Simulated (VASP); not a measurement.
InSbO2:

```
In Sb O
1.0
     3.54380    0.00000    0.00000
    -1.77190    3.06902    0.00000
     0.00000    0.00000   13.50947
In Sb O
2 2 4
Direct
  0.00000 0.00000 0.00000
  0.00000 0.00000 0.50000
  0.33333 0.66667 0.25000
  0.66667 0.33333 0.75000
  0.33333 0.66667 0.08080
  0.66667 0.33333 0.58080
  0.33333 0.66667 0.41920
  0.66667 0.33333 0.91920
```

The cell was built by a generator and needn't be a form met in nature.

```yaml
Program: VASP 6.6.1
Task: relaxation of cell and atoms
Functional: PBE
Potentials_or_basis: VASP PAW PBE potentials, release 64 (In_d, Sb, O)
Cutoff: 520 eV
k_mesh: 5 × 5 × 1
Occupations: gaussian, width 0.15 eV
Spin: no spin polarisation
```

At the start: pressure -8.3 GPa; volume 18.37 Å³/atom.

Question: How do energy, volume and symmetry change on relaxing?

Answer: Over 8 steps the energy falls by 75.2 meV/atom and the volume is 16.54 Å³/atom (-9.9 %); space group P6_3/mmc (No. 194, to 0.05 Å).

The path:
| step | energy change (eV) | largest force (eV/Å) | pressure (GPa) | volume (Å³) |
| --- | --- | --- | --- | --- |
| 1 | 0.0000 | 0.4616 | -8.29 | 146.93 |
| 2 | -0.4806 | 0.4450 | 5.70 | 127.54 |
| 3 | -0.5575 | 0.1291 | 1.12 | 132.12 |
| 4 | -0.5574 | 0.1151 | 0.83 | 132.41 |
| 5 | -0.5934 | 0.2189 | -0.29 | 133.20 |
| 6 | -0.5935 | 0.2087 | -0.36 | 133.24 |
| 7 | -0.6003 | 0.0972 | 0.00 | 132.67 |
| 8 | -0.6013 | 0.0207 | 0.25 | 132.32 |

Final structure:
```xyz
8
Lattice="3.3485 0.0000 0.0000 -1.6742 2.8999 0.0000 0.0000 0.0000 13.6269" Properties=species:S:1:pos:R:3 pbc="T T T"
In    0.0000    0.0000    0.0000
In    0.0000    0.0000    6.8134
Sb    0.0000    1.9332    3.4067
Sb    1.6742    0.9666   10.2201
O     0.0000    1.9332    1.1059
O     1.6742    0.9666    7.9193
O     0.0000    1.9332    5.7076
O     1.6742    0.9666   12.5210
```

Caveat: the k mesh is coarse (spacing up to 0.47 Å⁻¹), so the values aren't converged; the relaxation stopped at a loose force limit of 0.08 eV/Å, so its end isn't a converged minimum.

Run time: the PBE cell relaxation behind this (8 atoms in its input) took 84 s (wall time) on 2 MPI ranks of Intel Xeon Platinum 8259CL (Skylake/Cascade Lake). The command was `mpirun -np 2 vasp_std > vasp.out`. The host was shared with other jobs.
